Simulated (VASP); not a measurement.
Calculation: PBE GGA, VASP's PBE PAW potentials (set 64) (plane waves; VASP).

VASP input:

POSCAR:
```
CdI2
4.3005770
  1.0000000000   0.0000000000   0.0000000000
 -0.4999998837   0.8660254194   0.0000000000
  0.0000000000   0.0000000000  13.5898729403
Cd I
8 16
Cartesian
  0.0000000000   0.0000000000   6.7949364702
  0.0000000000   0.0000000000  10.1924047052
  0.0000000000   0.0000000000   3.3974682351
 -0.0000004225   0.5773505683   5.0962023526
  0.5000005388   0.2886748511   8.4936705877
  0.0000000000   0.0000000000   0.0000000000
 -0.0000004225   0.5773505683   1.6987341175
  0.5000005388   0.2886748511  11.8911388228
  0.0000000000   0.0000000000   8.0914103487
  0.0000000000   0.0000000000   5.4984625916
  0.5000005388   0.2886748511  13.1889716886
 -0.0000004225   0.5773505683   0.4009012517
  0.5000005388   0.2886748511   4.6939421136
 -0.0000004225   0.5773505683   8.8959308267
  0.0000000000   0.0000000000   2.1009943566
  0.0000000000   0.0000000000  11.4888785837
 -0.0000004225   0.5773505683  10.5933059570
  0.5000005388   0.2886748511   2.9965669833
 -0.0000004225   0.5773505683   7.1958377219
  0.5000005388   0.2886748511   6.3940352184
 -0.0000004225   0.5773505683  12.2933990618
  0.5000005388   0.2886748511   1.2964738785
  0.5000005388   0.2886748511   9.7915034535
 -0.0000004225   0.5773505683   3.7983694868
```

INCAR:
```
! general
SYSTEM   =  CdI2
PREC     =  Accurate
ENCUT    =  210
LREAL    =  Auto
LASPH    =  .TRUE.

! electronic loop
EDIFF    =  1E-6
NELM     =  100
ALGO     =  Normal
LMAXMIX  =  4

! smearing
ISMEAR   =  0
SIGMA    =  0.05

! functional
GGA      =  PE

! ions
ISIF     =  2

! output
LWAVE    =  .FALSE.
LCHARG   =  .FALSE.
```

### KPOINTS
```
kpoints
0
Gamma
3 3 1
0.5 0.5 0.5
```

POTCAR, in this order: Cd I (PBE.64 set). Program: vasp_std.

The run wrote:

File OSZICAR:
```
       N       E                     dE             d eps       ncg     rms          rms(c)
DAV:   1     0.956665849242E+03    0.95667E+03   -0.54101E+04  1016   0.689E+02
DAV:   2     0.210268590603E+02   -0.93564E+03   -0.91220E+03  1188   0.199E+02
DAV:   3    -0.442608500423E+02   -0.65288E+02   -0.64811E+02  1136   0.530E+01
DAV:   4    -0.457500153781E+02   -0.14892E+01   -0.14870E+01  1128   0.875E+00
DAV:   5    -0.457758902186E+02   -0.25875E-01   -0.25868E-01  1096   0.115E+00    0.164E+01
DAV:   6    -0.421560980485E+02    0.36198E+01   -0.10162E+01  1028   0.125E+01    0.108E+01
DAV:   7    -0.422133280780E+02   -0.57230E-01   -0.29825E+00  1072   0.449E+00    0.431E+00
DAV:   8    -0.422111648156E+02    0.21633E-02   -0.24787E-01  1056   0.170E+00    0.183E+00
DAV:   9    -0.422145149025E+02   -0.33501E-02   -0.16212E-02  1088   0.302E-01    0.398E-01
DAV:  10    -0.422142877610E+02    0.22714E-03   -0.38824E-03  1060   0.226E-01    0.755E-02
DAV:  11    -0.422144229804E+02   -0.13522E-03   -0.46128E-04  1088   0.611E-02    0.672E-02
DAV:  12    -0.422144233326E+02   -0.35220E-06   -0.84095E-05  1080   0.319E-02    0.188E-02
DAV:  13    -0.422144209311E+02    0.24015E-05   -0.71340E-06   920   0.690E-03    0.229E-02
DAV:  14    -0.422144203003E+02    0.63075E-06   -0.39797E-06   808   0.611E-03
   1 F= -.42214420E+02 E0= -.42214420E+02  d E =-.123741E-12
```

File OUTCAR:
```
------------------------ aborting loop because EDIFF is reached ----------------------------------------
  FORCE on cell =-STRESS in cart. coord.  units (eV):
  Direction    XX          YY          ZZ          XY          YZ          ZX
  --------------------------------------------------------------------------------------
  Total      -82.4807524    -82.4807553    -82.6639176     -0.0000111      0.0000000     -0.0000000
  in kB     -141.1682323   -141.1682374   -141.4817250     -0.0000190      0.0000000     -0.0000000
  external PRESSURE =    -141.2727316 kB  Pullay stress =       0.0000000 kB
  volume of cell :      936.11
      direct lattice vectors                 reciprocal lattice vectors
     4.300577000  0.000000000  0.000000000     0.232526938  0.134249456  0.000000000
    -2.150288000  3.724409000  0.000000000     0.000000000  0.268498975  0.000000000
     0.000000000  0.000000000 58.444295000     0.000000000  0.000000000  0.017110310
  FREE ENERGIE OF THE ION-ELECTRON SYSTEM (eV)
  ---------------------------------------------------
  free  energy   TOTEN  =       -42.2144203003 eV

  energy  without entropy=      -42.2144203003  energy(sigma->0) =      -42.21442030
```
(Selected blocks of OUTCAR.)

### OUTCAR
```
 val. band max:        1.2088215030   @ k =  -0.1667   0.1667   0.5000

 cond. band min:       3.5250166829   @ k =   0.5000   0.5000   0.5000


 Fermi energy:         1.4598499802

 k-point     1 :       0.1667    0.1667    0.5000
  band No.  band energies     occupation
      1     -10.3393      2.00000
      2     -10.3379      2.00000
      3     -10.3259      2.00000
      4     -10.3251      2.00000
      5     -10.3021      2.00000
      6     -10.3019      2.00000
      7     -10.2837      2.00000
      8     -10.2823      2.00000
      9     -10.1133      2.00000
     10     -10.1117      2.00000
     11     -10.0921      2.00000
     12     -10.0915      2.00000
     13     -10.0674      2.00000
     14     -10.0673      2.00000
     15     -10.0532      2.00000
     16     -10.0518      2.00000
     17      -6.5736      2.00000
     18      -6.5709      2.00000
     19      -6.5694      2.00000
     20      -6.5675      2.00000
     21      -6.5655      2.00000
     22      -6.5624      2.00000
     23      -6.5596      2.00000
     24      -6.5586      2.00000
     25      -6.4872      2.00000
     26      -6.4863      2.00000
     27      -6.4837      2.00000
     28      -6.4823      2.00000
     29      -6.4765      2.00000
     30      -6.4757      2.00000
     31      -6.4742      2.00000
     32      -6.4724      2.00000
     33      -6.4551      2.00000
     34      -6.4542      2.00000
     35      -6.4480      2.00000
     36      -6.4478      2.00000
     37      -6.4379      2.00000
     38      -6.4347      2.00000
     39      -6.4325      2.00000
     40      -6.4311      2.00000
     41      -6.4309      2.00000
     42      -6.4306      2.00000
     43      -6.4301      2.00000
     44      -6.4288      2.00000
     45      -6.4234      2.00000
     46      -6.4204      2.00000
     47      -6.4203      2.00000
     48      -6.4179      2.00000
     49      -6.4169      2.00000
     50      -6.4143      2.00000
     51      -6.4129      2.00000
...
```

At this cut-off the stress carries a Pulay error, which pulls relaxed volumes low. Unless said otherwise, spin-orbit coupling is left out, though it shifts the bands of the heavy elements here.

The structure comes from a computed database's CdI2 entry; how it stands against other phases isn't given here. The cell was not relaxed at this level. The k-mesh is coarse (spacing up to 0.56 per Å, 2π included), so the numbers may not be converged in it. The run is one of a series of settings (ENCUT = 210 against the base run), some of them coarse on purpose.
